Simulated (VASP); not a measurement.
# W: interstitial H from one void to a neighbouring one, part 5 of 5

Aim: the barrier for one hop in W: interstitial H from one void to a neighbouring one.

VASP 6.6.1, plane waves and PAW; the level of theory is named at each step.

So far. Step 3 (Relax the start): The run ended after 8 ionic steps, 0.839 eV below its first step, once the forces on the free atoms met EDIFFG = -0.05. Step 4 (Relax the end): The run ended after 8 ionic steps, 0.797 eV below its first step, once the forces on the free atoms met EDIFFG = -0.05.

## (5) Nudged elastic band (continued)

Level of this step: PBEsol; plane waves and PAW (W, H) (VASP).

Parts of OUTCAR (step 5):

```text
   NELECT =     325.0000    total number of electrons

  tangential force (eV/A)        -0.553928
  left and right image   0.287326  0.286226 A

  tangential force (eV/A)        -0.550341
  left and right image   0.289220  0.288078 A

 E-fermi :   8.0931

 k-point     1 :       0.2500    0.2500    0.2500
  band No.  band energies     occupation
    ...
    159       7.4701      2.00000
    160       7.6067      2.00004
    161       7.6127      2.00006
    162       7.6733      2.00055
    163       8.1341      0.55585
    164       8.1624      0.30351
    165       8.1887      0.12780
    166       8.2048      0.05104
    167       8.2076      0.03990
    168       8.2237     -0.01191
    ...

 POSITION                                       TOTAL-FORCE (eV/Angst)
 -----------------------------------------------------------------------------------
      9.43247      9.38694      9.35918        -0.000043      0.048199      0.014101
      3.15086      9.42455      9.41630        -0.004492      0.012069     -0.006534
      6.28262      9.42451      9.41644         0.003622      0.010569     -0.006720
      0.00097      3.14732      9.41370        -0.000915      0.022747     -0.010935
      0.00075      9.42472      3.13771         0.000666     -0.031239      0.080052
      1.67456      1.60970      1.57150        -0.043772      0.013631     -0.027737
      3.15685      3.15415      9.41465        -0.003702      0.003318     -0.004546
      3.15209      9.42713      3.14100        -0.006192      0.009825     -0.015572
      4.71654      1.57569      1.56714        -0.000286      0.007776     -0.011212
      6.27635      3.15399      9.41482         0.003448      0.004682     -0.006584
      6.28087      9.42701      3.14112         0.007334      0.009542     -0.016392
      7.75852      1.60958      1.57164         0.043947      0.013941     -0.028754
      0.00102      6.27723      9.42179        -0.001063      0.021340     -0.006004
      0.00074      3.15299      3.14085         0.000950      0.007881     -0.005405
      1.57397      4.72115      1.56620         0.000869      0.008081     -0.012633
      3.14505      6.28522      9.42151        -0.002203      0.006093     -0.012962
      9.43230      9.42854      6.26532        -0.000918      0.007654      0.018721
      1.57469      1.57385      4.70846         0.005947      0.006762     -0.007313
      3.15738      3.15719      3.14912        -0.004198      0.003752     -0.013723
      4.71659      4.72279      1.56920         0.000836      0.005041     -0.011324
      6.28849      6.28513      9.42158        -0.000976      0.008466     -0.011084
      3.14364      9.42865      6.27731         0.001794      0.007469     -0.008284
      4.71640      1.57158      4.71424         0.000743      0.003026     -0.013359
      6.27563      3.15703      3.14914         0.005851      0.004629     -0.013152
[...]
-----------------------------------------------------------------------------------
    total drift:                                0.006526     -0.032974     -0.053082

  FREE ENERGIE OF THE ION-ELECTRON SYSTEM (eV)
  ---------------------------------------------------
  free  energy   TOTEN  =      -751.6802348449 eV

  energy  without entropy=     -751.6784055129  energy(sigma->0) =     -751.67962507

  tangential force (eV/A)        -0.549410
  left and right image   0.290006  0.288988 A

[... 6 parts as in an earlier step ...]

[... 6 further parts left out ...]
```

Images along the path:

```tsv
image	path (A)	energy (eV)	H55: x, y, z (Å)
0	0.000	0.0000	0.000, 0.788, 1.575
1	0.290	0.0937	0.001, 1.007, 1.418
2	0.579	0.1996	0.001, 1.210, 1.217
3	0.868	0.1031	0.001, 1.410, 1.015
4	1.157	0.0003	-0.001, 1.573, 0.798
```

Numbers from this step:

| Quantity | Value |
| --- | --- |
| electronic cycles | 49 |
| path length | 1.157 Å |
| barrier | 0.1996 eV |
| barrier in the reverse direction | 0.1993 eV |
| barrier from a spline through the images | 0.1997 eV |
| reaction energy | 2.83e-4 eV |

What the program prints for this run, and its count of cycles, belong to image 1; the force that counts for the threshold is the band's, across the path.

## (6) Outcome

```json
{"hop": "interstitial H from one void to a neighbouring one", "barrier": "0.200 eV", "barrier in the reverse direction": "0.199 eV", "barrier from a spline through the images": "0.200 eV", "reaction energy": "2.8e-4 eV", "path length": "1.16 Å"}
```

**Reading.** The barrier is 0.20 eV forwards and 0.20 eV backwards. With an attempt frequency of 10¹³ per second, taken as a typical value, this barrier gives about 10^10 hops a second at 300 K. Both ends are alike and an image sits at the midpoint, which is the saddle if the path is symmetric. The band met its force threshold after 7 steps. Cell and mesh are small and were not tested. The band started on a straight line, so other routes may lie lower.

Wall times in the study that this comes from, which may hold more runs than are used here (VASP, PBEsol), on shared hosts:

| run | formula | atoms | k-mesh | cutoff | hardware | runs | wall time |
| --- | --- | --- | --- | --- | --- | --- | --- |
| relaxation of atoms | HW54 | 55 | 2×2×2 | 280 eV | 6 MPI ranks of Intel Xeon 6975P-C (Granite Rapids) | 2 | 2.7 to 2.8 min each |
| nudged elastic band | HW54 | 55 | 2×2×2 | 280 eV | 6 MPI ranks of Intel Xeon 6975P-C (Granite Rapids) | 1 | 4 min |
| cell relaxation | W | 1 | 15×15×15 | 350 eV | 6 MPI ranks of AMD EPYC 7R13 (Zen 3) | 1 | 14 s |

[Lines on the potential files, build, host, timing and source positions are cut from VASP's logs without a mark.]

[Logs are printed without paths, hosts, clocks, repeated set-up lines and the standing remarks that a program may print on its own settings, such as how far it seeks lower states.]

[Hosts, paths, dates, database ids (printed as entryN), source tags and the programs' standing remarks are cut or masked in the printed files.]

[Runs that stopped without an error message from VASP are left out.]
